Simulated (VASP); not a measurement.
Given:

```xyz
6
Lattice="3.8279 -2.2113 0.0000 3.8279 2.2113 0.0000 -0.0072 0.0000 9.9016" Properties=species:S:1:pos:R:3 pbc="T T T"
Hg     3.8279     0.9809     0.0000
Hg     1.0628     0.6163     6.6011
Hg     6.5858     0.6163     3.3005
Se     3.8243    -0.0267     4.9508
Se     5.7642    -1.0911     1.6501
Se     1.8844    -1.0911     8.2515
```

All values below come from LDA (Ceperley-Alder, Perdew-Zunger), VASP's LDA PAW potentials (set 64) (plane waves; VASP). Run with 300 eV cut-off, 4×4×2 Γ-centred mesh, Fermi-Dirac smearing of 0.050 eV, potentials Hg Se.

Problem. Give the stress tensor in GPa (positive for a compressed cell).

Solution. 
```
-3.12   0.00   0.01
 0.00  -3.11   0.00
 0.01   0.00  -3.50
```
The pressure is its mean diagonal, -3.24 GPa.

The structure comes from a computed database's HgSe entry; how it stands against other phases isn't given here. The cell was not relaxed at this level.
